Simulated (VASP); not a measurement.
Set up this calculation in VASP 6.6.1, as the native input.

```
Task                   : single point
Functional             : vdW-DF2
Potentials or basis    : VASP PAW PBE potentials, release 64 (Cu, C)
Cutoff                 : 520 eV
k mesh                 : 12 × 12 × 1
Occupations            : fermi-dirac, width 0.05 eV
Spin                   : no spin polarisation
Further INCAR settings : ALGO = Fast; EDIFF = 1e-06; NBANDS = 40
```

The structure of Cu5C2 lies in POSCAR:

```
Cu5C2
1.0
    2.5560000000      0.0000000000      0.0000000000
   -1.2780000000      2.2135609321      0.0000000000
    0.0000000000      0.0000000000     24.4480000000
Cu C
5 2
Direct
    0.0000000000      0.0000000000      0.2658704188
    0.3333333333      0.6666666667      0.3512352749
    0.6666666667      0.3333333333      0.4366001309
    0.0000000000      0.0000000000      0.5219649869
    0.3333333333      0.6666666667      0.6073298429
    0.3333333333      0.6666666667      0.7341295812
    0.6666666667      0.3333333333      0.7341295812
```

The cell was built by a generator and needn't be a form met in nature.

These files were run (other wordings do the same):

INCAR

```
  PREC = Accurate
  ENCUT = 520
  EDIFF = 1E-6
  ISMEAR = -1
  SIGMA = 0.05
  LREAL = F
  LASPH = T
  NELM = 100
  ALGO = Fast
  ISIF = 2
  LWAVE = F
  LCHARG = T
  GGA = ML
  LUSE_VDW = T
  AGGAC = 0.0
  ZAB_VDW = -1.8867
  LELF = T
  LVHAR = T
  LVACPOTAV = T
  NBANDS = 40
```

KPOINTS

```
Automatic mesh
0
Gamma
  12 12 1
```

Potentials or basis: VASP PAW PBE potentials, release 64 (Cu, C).

Run with:

```console
$ cat potpaw_PBE.64/Cu/POTCAR potpaw_PBE.64/C/POTCAR > POTCAR
$ mpirun -np 1 vasp_std > vasp.out
```

Results of the run:

```
Largest force          : 0.478 eV/Å
Band gap on the k mesh : none (metal or under the smearing width)
```

Caveat: the PAW data sets were made with another functional, which shifts forces and pressure a little.

Run time: 8.1 min on 1 thread of Intel(R) Xeon(R) Platinum 8488C (Sapphire Rapids) (shared host), peak memory 0.69 GiB.
